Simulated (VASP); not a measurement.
A convergence study with VASP on RbCl (space group no. 225 when undisturbed): a few settings are varied, all else stays as given below, so the limit is that of these other settings. One atom is moved off its site, so that forces are finite.

```
RbCl
1.0
    0.00000     3.27355     3.27355
    3.27355     0.00000     3.27355
    3.27355     3.27355     0.00000
Rb Cl
1 1
Direct
  0.00764   0.00764   0.99236
  0.50000   0.50000   0.50000
```

Calculation: PBE GGA, VASP's PBE PAW potentials (set 64) (plane waves; VASP 6.6.1). The last row used: 300 eV cut-off, 7×7×7 Γ-centred mesh, Fermi-Dirac smearing of 0.010 eV, potentials Rb_sv Cl.

Gaps are read on the run's mesh, which can miss a band edge.

```json
[
 {"setting": "EDIFF = 1E-01", "E (eV/atom)": "-3.3197", "pressure (GPa)": "0.64", "gap on the mesh (eV)": "4.920", "irreducible k-points": "40"},
 {"setting": "EDIFF = 1E-02", "E (eV/atom)": "-3.3276", "pressure (GPa)": "1.07", "gap on the mesh (eV)": "5.015", "irreducible k-points": "40"},
 {"setting": "EDIFF = 1E-03", "E (eV/atom)": "-3.3279", "pressure (GPa)": "0.95", "gap on the mesh (eV)": "5.040", "irreducible k-points": "40"},
 {"setting": "EDIFF = 1E-04", "E (eV/atom)": "-3.3279", "pressure (GPa)": "1.03", "gap on the mesh (eV)": "5.048", "irreducible k-points": "40"},
 {"setting": "EDIFF = 1E-05", "E (eV/atom)": "-3.3279", "pressure (GPa)": "1.01", "gap on the mesh (eV)": "5.048", "irreducible k-points": "40"},
 {"setting": "EDIFF = 1E-06", "E (eV/atom)": "-3.3279", "pressure (GPa)": "1.01", "gap on the mesh (eV)": "5.049", "irreducible k-points": "40"},
 {"setting": "EDIFF = 1E-07", "E (eV/atom)": "-3.3279", "pressure (GPa)": "1.02", "gap on the mesh (eV)": "5.049", "irreducible k-points": "40"},
 {"setting": "EDIFF = 1E-08", "E (eV/atom)": "-3.3279", "pressure (GPa)": "1.02", "gap on the mesh (eV)": "5.049", "irreducible k-points": "40"},
 {"setting": "EDIFF = 1E-10", "E (eV/atom)": "-3.3279", "pressure (GPa)": "1.02", "gap on the mesh (eV)": "5.049", "irreducible k-points": "40"},
 {"setting": "EDIFF = 1E-12", "E (eV/atom)": "-3.3279", "pressure (GPa)": "1.02", "gap on the mesh (eV)": "5.049", "irreducible k-points": "40"}
]
```

At loose thresholds the values depend on where the SCF loop happens to stop. The energy settles at a looser threshold than the pressure and the gap do.

Left out are rungs that failed or repeat a setting and relaxations that didn't move; long series are thinned to 24 rows.

The structure is a typed RbCl crystal (space group no. 225). The cell was not relaxed at this level, it is distorted from the ideal structure.
